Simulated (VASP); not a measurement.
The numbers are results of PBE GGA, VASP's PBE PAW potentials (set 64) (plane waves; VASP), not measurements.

VASP ran on this input.

**POSCAR**
```
Cd
1
    1.5120550000    -2.5748210000     0.0000000000
    1.5120550000     2.5748210000     0.0000000000
    0.0000000000     0.0000000000     5.7200160000
Cd
2
Direct
  0.3333330000   0.6666670000   0.2500000000
  0.6764400000   0.3431060000   0.7500000000
```

INCAR:
```
LMAXMIX=4   ! l cut-off of mixed one-centre charges
ISMEAR=1
ENCUT=400   ! plane-wave cut-off (eV)
GGA=PE
ALGO=Normal
SYSTEM=Cd
PREC=Accurate
ISIF=2
EDIFF=1E-6   ! SCF stop (eV)
LASPH=.TRUE.
LREAL=.FALSE.
LCHARG=.FALSE.
LWAVE=.FALSE.
SIGMA=0.1
NELM=100
```

**KPOINTS**
```
Regular mesh
0
gamma
13 13 6
```

POTCAR, in this order: Cd (PBE.64 set). Program: vasp_std.

Problem. What does the run give for the energy per atom (σ→0), band gap (on the k-mesh)?

Solution. 
```yaml
energy per atom (σ→0): -0.745 eV/atom
band gap (on the k-mesh): none (metal, semimetal or under 0.01 eV)
```

OSZICAR:
```
...
DAV:   5    -0.158594694311E+01   -0.88945E-05   -0.88947E-05 13416   0.824E-02    0.429E+00
DAV:   6    -0.149392907249E+01    0.92018E-01   -0.27418E-01 11344   0.670E+00    0.344E+00
DAV:   7    -0.148944696257E+01    0.44821E-02   -0.30180E-02 12144   0.177E+00    0.162E+00
DAV:   8    -0.148972718266E+01   -0.28022E-03   -0.33976E-03 11728   0.837E-01    0.915E-02
DAV:   9    -0.148977182263E+01   -0.44640E-04   -0.26403E-05 14272   0.599E-02    0.348E-02
DAV:  10    -0.148981181747E+01   -0.39995E-04   -0.35815E-05 11792   0.673E-02    0.358E-03
DAV:  11    -0.148981177140E+01    0.46066E-07   -0.27292E-08  8448   0.171E-03
   1 F= -.14898118E+01 E0= -.14895482E+01  d E =-.790738E-03
```

The compound is Cd in the hcp structure. The cell was not relaxed at this level. It is slightly strained in the plane, so that it is no longer exactly hexagonal, and atoms are displaced from their ideal sites.
